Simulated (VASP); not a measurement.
```xyz
5
Lattice="4.5954 0.0000 0.0000 0.0000 4.5954 0.0000 0.0000 0.0000 4.5954" Properties=species:S:1:pos:R:3 pbc="T T T"
Cs     0.0000     0.0000     0.0000
Hg     2.2977     2.2977     2.2977
F      0.0000     2.2977     2.2977
F      2.2977     0.0000     2.2977
F      2.2977     2.2977     0.0000
```

The base run (VASP): PBE GGA, plane waves, VASP's PBE PAW potentials (set 64). Run with 520 eV cut-off, 5×5×5 Γ-centred mesh, Gaussian smearing of 0.050 eV, potentials Cs_sv Hg F.

One setting is varied; ΔE counts from the base run. The base run took about 20 core-seconds. Costs are core time on shared hosts, one run each; read them as rough ratios.

Pressures at a finite cut-off, here 520 eV, hold a Pulay part, which wasn't tested here.

```json
[
 {"setting": "base run", "cost over the base run": "reference", "electronic steps": "14", "ΔE (meV/atom)": "0.0", "pressure (GPa)": "2.80"},
 {"setting": "SYMPREC = 1E-3", "cost over the base run": "within a factor of 2", "electronic steps": "14", "ΔE (meV/atom)": "0.0", "pressure (GPa)": "2.80"},
 {"setting": "ISYM = 1", "cost over the base run": "within a factor of 2", "electronic steps": "14", "ΔE (meV/atom)": "0.0", "pressure (GPa)": "2.80"},
 {"setting": "ISYM = 0", "cost over the base run": "about 6 times", "electronic steps": "14", "ΔE (meV/atom)": "0.0", "pressure (GPa)": "2.80"},
 {"setting": "ISYM = -1", "cost over the base run": "about 10 times", "electronic steps": "14", "ΔE (meV/atom)": "0.0", "pressure (GPa)": "2.80"}
]
```

Left out are runs that failed, have no time on record or changed the cell.

The structure comes from a computed database's CsHgF3 entry (Pm-3m); how it stands against other phases isn't given here. The cell was not relaxed at this level.
